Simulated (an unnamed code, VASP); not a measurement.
## Cross-check of EuPPt3 between VASP and the unnamed code

Aim: how closely do two programs agree when they are given the same cell, functional and k mesh? The cell is taken from a series of VASP runs on this material, whose earlier steps may have relaxed, scaled or displaced it; both programs get it as it stands.

Method: plane waves, with VASP 6.6.1 beside it; single point at PBEsol, DFT+U and band structure at PBEsol, DFT+U, in the unnamed code.

### Step 1. Set-up

It takes space group P4/nmm (No. 129, tetragonal). The conventional cell has a = 5.706 Å, b = 5.706 Å, c = 5.297 Å, α = 90.00°, β = 90.00°, γ = 90.00°. Pt has 2 P at 2.34 Å nearest. Pt has 1 P at 2.20 Å and 4 Pt at 2.78 Å and 4 Eu at 2.95 Å nearest. Nearest to Eu lie 4 Pt at 2.95 Å and 4 P at 3.21 Å. Nearest to P lie 6 Pt at 2.20 to 3.09 Å and 4 Eu at 3.21 Å. Farther neighbours are not listed.

### Step 2. The unnamed code: single point, PBEsol, DFT+U

The unnamed code runs on its default PAW (the set named soft_2) files.

A single point gives forces, pressure and levels at one fixed geometry, so differences don't come from the geometry; what else differs is listed under the comparison.

Contents of input.yaml:

```yaml
crystal:
  lattice:
    - [5.7060990265, 0.0, 0.0]
    - [0.0, 5.7060990265, 0.0]
    - [0.0, 0.0, 5.2972832776]
  atoms:
    - { symbol: Pt, position: [0.75, 0.25, 0.5] }
    - { symbol: Pt, position: [0.75, 0.75, 0.5] }
    - { symbol: Pt, position: [0.25, 0.75, 0.5] }
    - { symbol: Pt, position: [0.25, 0.25, 0.5] }
    - { symbol: Pt, position: [0.5, 0.0, 0.8605007662] }
    - { symbol: Pt, position: [0.0, 0.5, 0.1394992338] }
    - { symbol: Eu, position: [0.5, 0.5, 0.0], spin: 7.0 }
    - { symbol: Eu, position: [0.0, 0.0, 0.0], spin: -7.0 }
    - { symbol: P, position: [0.5, 0.0, 0.2767311861] }
    - { symbol: P, position: [0.0, 0.5, 0.7232688139] }
hamiltonian:
  xc: pbesol
  pseudopotentials: { kind: paw }
  hubbard:
    sites:
      - { species: Pt, l: d, u_eff: 4.5 }
      - { species: Eu, l: f, u_eff: 8.0 }
magnetization:
  spin_polarized: true
kpoints:
  mp_grid: { grid: [4, 4, 4] }
scf:
  occupations: { method: fermi_dirac, width: 0.05 }
  n_extra_bands: 15
output:
  forces: true
  stress: true
  eigenvalues: true
```

Launch:

```
$ dft run input.yaml --threads 4 --pin off --max-ram 9216MiB --backend cpu --events-out ev --progress --plain --runs-dir out
```

Numbers of over 12 decimals in the logs are rounded to 6 here.

Output:

```text
Pt: projections on atomic orbitals take those of the free atom [Kr 4d10 4f14] 5s2 5p6 5d9 6s1, of charge +0.00 (hamiltonian.pseudopotentials.projection_atoms); the dataset's partial waves leave at most 9.1e-5 of an orbital's norm unspanned inside its sphere
Eu: projections on atomic orbitals take those of the free atom [Kr 4d10] 4f7 5s2 5p6 5d0 6s2, of charge +0.00 (hamiltonian.pseudopotentials.projection_atoms); the dataset's partial waves leave at most 1.0e-3 of an orbital's norm unspanned inside its sphere
P: projections on atomic orbitals take those of the free atom [Ne] 3s2 3p3, of charge +0.00 (hamiltonian.pseudopotentials.projection_atoms); the dataset's partial waves leave at most 1.0e-7 of an orbital's norm unspanned inside its sphere
scf.n_extra_bands = 15 over 76 filled bands (N_el = 152.0): the run solves 91 bands
Engine: dft, aarch64-unknown-linux-gnu
Pseudopotentials: kind: paw
Pseudopotential: Pt, paw, valence charge 18, recommended cutoff 420 eV (normal), Pt.paw
Pseudopotential: Eu, paw, valence charge 17, recommended cutoff 420 eV (normal), Eu.paw
Pseudopotential: P, paw, valence charge 5, recommended cutoff 420 eV (normal), P.paw
Functional definition: PBEsol
  exchange = pbesol_x
  correlation = pbesol_c
Crystal: 10 atoms, lattice volume = 172.477 Å³
Basis set: ecut = 420 eV, 3365 PW (Γ), exchange–correlation on 80×80×72 points (8 copies of the dense FFT grid, shifted against one another)
Bands: 91, of which v1, the nominal top of the filled ones, is band 76 counted from 1 (75 counted from 0)
Symmetry: 8 space group operations
Space group: P-4m2 (ITA 115), of the structure as read, at distance tolerance 5.6e-5 Å
Magnetic group: BNS 129.418 (UNI 1078), of the structure as read, at distance tolerance 5.6e-5 Å
k-points: 18 of 64 (time reversal used)
Non-local potential: Pt, projectors of the file, l = 0: 3, l = 1: 2, l = 2: 2, l = 3: 1
Non-local potential: Eu, projectors of the file, l = 0: 3, l = 1: 2, l = 2: 2, l = 3: 3
Non-local potential: P, projectors of the file, l = 0: 2, l = 1: 2, l = 2: 2
PAW form: soft (Blöchl's): semilocal exchange-correlation on the pseudo side does not see the compensation charge
PAW frozen core: Pt, regenerated for the run's functional, and the local potential with it (the file was generated under x = pbe(κ = 0.804, μ = 0.219515), c = pbe(β = 0.066725))
PAW frozen core: Eu, regenerated for the run's functional, and the local potential with it (the file was generated under x = pbe(κ = 0.804, μ = 0.219515), c = pbe(β = 0.066725))
PAW frozen core: P, regenerated for the run's functional, and the local potential with it (the file was generated under x = pbe(κ = 0.804, μ = 0.219515), c = pbe(β = 0.066725))
PAW one-centre angular grid: Pt, 590 points (default); XC on 64 Gauss nodes
PAW one-centre angular grid: Eu, 590 points (default); XC on 64 Gauss nodes
PAW one-centre angular grid: P, 110 points (default); XC on 64 Gauss nodes
Initial density: superposition of atomic densities (chi_scale 0.1, normalization cell)
Starting moments: Σ|m| = 14 μB on 2 of 10 sites
Starting magnetic order: antiferromagnet; an inversion exchanges its spin sublattices: spin-degenerate at every k-point
Initial wavefunctions: pseudopotential atomic-orbital guess
Functional: x = pbesol(κ = 0.804, μ = 0.123457), c = pbesol(β = 0.046)
SCF iter   1: F=—  HF=-93105.247028 eV  |F-HF|=—  |Δ(HF+E_count)|=         —  Δρ=4.54e-2 (↑4.54e-2 ↓4.54e-2)  dr2=1.13e1  dr2_m=1.20e0  M=0.000 μB ∫|m|=13.886 μB  β_m=0.30  ethr=3.10e-3  ⟨swp⟩=6.3  Hψ=12042  notcnv=0  defer=35
Mixer restart at iter 1: flushing history
preconditioner: auto → Resta (q_TF=auto, 2.671 Å⁻¹)  ε∞=10.0  [insulator: Δε(μ)=0.176 eV  Ē_g=9.438 eV  σ=0.050 eV  W_gap=0.67  n_scr=56 (ndim 8)  ℏωp=28.3 eV  f_vac=0.000  D(μ)=2.77/eV (n_scr^D=18)  ε∞_Penn≈10.0]
spin=Collinear: Resta preconditioning applied to the charge; magnetization (m = ρ↑ − ρ↓) channel mixes plain (no charge-response kernel on spin).
SCF iter   2: F=—  HF=-93105.789754 eV  |F-HF|=—  |Δ(HF+E_count)|=   5.43e-1  Δρ=2.75e-2 (↑2.75e-2 ↓2.75e-2)  dr2=3.15e0  dr2_m=5.19e-1  M=-0.000 μB ∫|m|=13.857 μB  β_m=0.47  ethr=3.10e-3  ⟨swp⟩=3.0  Hψ=5394  notcnv=0  defer=192
SCF iter   3: F=—  HF=-93107.580227 eV  |F-HF|=—  |Δ(HF+E_count)|=    1.79e0  Δρ=1.32e-2 (↑1.32e-2 ↓1.32e-2)  dr2=5.22e-1  dr2_m=1.41e-1  M=-0.000 μB ∫|m|=14.003 μB  β_m=0.73  ethr=2.07e-3  ⟨swp⟩=3.0  Hψ=5943  notcnv=0  defer=228
SCF iter   4: F=—  HF=-93108.662051 eV  |F-HF|=—  |Δ(HF+E_count)|=    1.08e0  Δρ=3.34e-3 (↑3.34e-3 ↓3.34e-3)  dr2=9.26e-2  dr2_m=4.04e-3  M=-0.000 μB ∫|m|=14.113 μB  β_m=0.83  ethr=3.43e-4  ⟨swp⟩=3.9  Hψ=6157  notcnv=0  defer=244
SCF iter   5: F=—  HF=-93108.741966 eV  |F-HF|=—  |Δ(HF+E_count)|=   7.99e-2  Δρ=1.14e-3 (↑1.14e-3 ↓1.14e-3)  dr2=1.38e-2  dr2_m=9.19e-5  M=-0.000 μB ∫|m|=14.147 μB  β_m=0.83  ethr=6.09e-5  ⟨swp⟩=2.9  Hψ=6020  notcnv=0  defer=258
SCF iter   6: F=—  HF=-93108.742291 eV  |F-HF|=—  |Δ(HF+E_count)|=   3.24e-4  Δρ=5.57e-4 (↑5.57e-4 ↓5.55e-4)  dr2=3.48e-3  dr2_m=6.06e-5  M=0.000 μB ∫|m|=14.136 μB  β_m=0.91  ethr=9.11e-6  ⟨swp⟩=2.0  Hψ=5286  notcnv=0  defer=258
SCF iter   7: F=—  HF=-93108.742078 eV  |F-HF|=—  |Δ(HF+E_count)|=   2.13e-4  Δρ=2.49e-4 (↑2.44e-4 ↓2.49e-4)  dr2=4.59e-4  dr2_m=1.94e-5  M=-0.000 μB ∫|m|=14.135 μB  β_m=0.85  ethr=2.29e-6  ⟨swp⟩=2.0  Hψ=5636  notcnv=0  defer=258
SCF iter   8: F=—  HF=-93108.742028 eV  |F-HF|=—  |Δ(HF+E_count)|=   4.95e-5  Δρ=4.29e-5 (↑4.25e-5 ↓4.29e-5)  dr2=1.22e-5  dr2_m=1.10e-7  M=0.000 μB ∫|m|=14.135 μB  β_m=0.89  ethr=3.02e-7  ⟨swp⟩=2.0  Hψ=5831  notcnv=0  defer=258
SCF iter   9: F=—  HF=-93108.742032 eV  |F-HF|=—  |Δ(HF+E_count)|=   3.80e-6  Δρ=1.63e-5 (↑1.26e-5 ↓1.63e-5)  dr2=1.14e-6  dr2_m=3.41e-8  M=-0.000 μB ∫|m|=14.135 μB  β_m=0.95  ethr=8.00e-9  ⟨swp⟩=2.2  Hψ=5741  notcnv=0  defer=258
SCF iter  10: F=—  HF=-93108.742032 eV  |F-HF|=—  |Δ(HF+E_count)|=   2.98e-7  Δρ=1.25e-5 (↑5.17e-6 ↓1.25e-5)  dr2=3.25e-7  dr2_m=6.18e-8  M=0.000 μB ∫|m|=14.135 μB  β_m=0.75  ethr=7.47e-10  ⟨swp⟩=2.3  Hψ=5848  notcnv=0  defer=258
SCF iter  11: F=-93108.742032 eV  HF=-93108.742032 eV  |F-HF|=1.51e-8  |Δ(HF+E_count)|=   8.34e-8  Δρ=3.37e-6 (↑3.37e-6 ↓2.21e-6)  dr2=4.23e-8  dr2_m=3.99e-9  M=-0.000 μB ∫|m|=14.135 μB  ethr=6.58e-11  ⟨swp⟩=15.6  Hψ=21321  notcnv=0
SCF 1 converged in 11 iterations: F = -93108.742032 eV  dr2 = 4.23e-8
  greatest PAW one-centre occupation: 1.001 electrons in one spin orbital (limit 2), on the Eu atom at site 7 (counted from 0), in its partial waves of l = 0
SCF converged after 11 iterations
Magnetization: -0.0000 μB (76.0000 up, 76.0000 down)
Absolute magnetization: 14.1346 μB (∫|ρ↑−ρ↓|, with the PAW one-centre terms)
Spin contamination: 7.0168 ħ² per cell (⟨S²⟩ above its minimum at these occupations)
Per-site moments (μB) at R_I (Å): [(2.0500733307830856e-7, 0.964648), (2.0500733313386773e-7, 0.964648), (2.0500733312512566e-7, 0.964648), (2.0500733306956588e-7, 0.964648), (3.334219228447477e-7, 0.909517), (3.334219232933082e-7, 0.909517), (6.845736, 1.215718), (-6.845745, 1.215718), (4.169561526008523e-8, 0.909517), (4.169561525959967e-8, 0.909517)]
Free energy (F): -93108.742032 eV
Harris-Foulkes:  -93108.742032 eV  (|F-HF|=1.51e-8)
Internal energy: -93108.728128 eV  (E = F + TS)
E sigma→0 (E₀):  -93108.735080 eV
Entropy (-TS):   -0.013904 eV (-1.390 meV/atom)
Fermi energy:    18.009918 eV
--- Per-component energies (eV) ---
  E_band       = -1030.282385
  E_kinetic    = 4724.566948
  E_local      = -14579.700741  (includes V_loc(G=0)·N_el)
  E_nonlocal   = 2257.482504
  E_hartree    = 5659.280341
  E_xc         = -2050.331402
  E_vxc        = -2359.592745  (∫ρ·V_xc dr)
  E_hubbard    = 10.533489  (on-site DFT+U / exact-exchange correction)
  E_vhub       = -158.497449  (the Hubbard potential's part of the band-sum identity)
  E_paw        = -69596.901945  (= ΣΔE_a)
  E_vpaw       = -2233.102925  (= ΣTr[D̂ρ^β])
  E_aug_tail   = 0.001182  (compensation charges beyond the density's cutoff)
  E_ewald      = -19536.646246
  E_core_change = 2.987741  (= ΣΔE_core)
  E_smearing   = -0.013904  (= −TS)
  E_closure    = 0.000000  (closes the sum)
  Σ components = -93108.742032   (vs F -93108.742032, Δ=0.00e0)
--- Forces (eV/Å), atoms counted from 1 ---
  atom   1  Pt     0.00000028    -0.00000028     0.00000000
  atom   2  Pt     0.00000028     0.00000028     0.00000000
  atom   3  Pt    -0.00000028     0.00000028     0.00000000
  atom   4  Pt    -0.00000028    -0.00000028    -0.00000000
  atom   5  Pt     0.00000000     0.00000000    -0.18043738
  atom   6  Pt     0.00000000     0.00000000     0.18043738
  atom   7  Eu    -0.00000000     0.00000000     0.00000000
  atom   8  Eu     0.00000000     0.00000000     0.00000000
  atom   9  P     -0.00000000     0.00000000    -0.12190401
  atom  10  P      0.00000000     0.00000000     0.12190401
  max |Σ_I F_I| component: 5.55e-17 eV/Å
--- Stress (GPa, compression-positive) ---
        9.228432       0.000000       0.000000
        0.000000       9.228432       0.000000
        0.000000       0.000000      10.408374
  P = ⅓ Tr σ = 9.6217 GPa (96.217 kbar)
--- Band table (eV; the first three rows and the last of 36) ---
  k-point 0 ↑: bands = [... 72 lower, 16.2751, 16.4303, 16.5538, 17.1766, 17.6879, 18.6105, 18.6105, 20.3962, ... 11 higher]
  k-point 1 ↑: bands = [... 72 lower, 16.7254, 16.7254, 17.1764, 18.1486, 18.2135, 18.7354, 18.7354, 20.1962, ... 11 higher]
  k-point 2 ↑: bands = [... 72 lower, 16.4112, 16.5319, 17.1763, 18.8232, 19.0274, 19.0274, 19.4988, 19.9462, ... 11 higher]
  k-point 17 ↓: bands = [... 72 lower, 16.4803, 16.4899, 16.6182, 16.6351, 16.7035, 20.3103, 20.3933, 20.8612, ... 11 higher]
Occupation matrices written to <dir>
```

Run time: 27 s. Hardware: 4 threads of Arm Neoverse V1, shared host; peak memory 0.97 GiB; 1.7 min of CPU time.

The run ends at a pressure of 9.62 GPa, with forces up to 0.18 eV/Å.

(Part 1 of 3 ends here.)

[Lines on the potential files, build, host, timing and source positions are cut from VASP's logs without a mark.]

[Logs are printed without paths, hosts, clocks, repeated set-up lines and the standing remarks that a program may print on its own settings, such as how far it seeks lower states.]

[Hosts, paths, dates, database ids (printed as entryN), source tags and the programs' standing remarks are cut or masked in the printed files.]
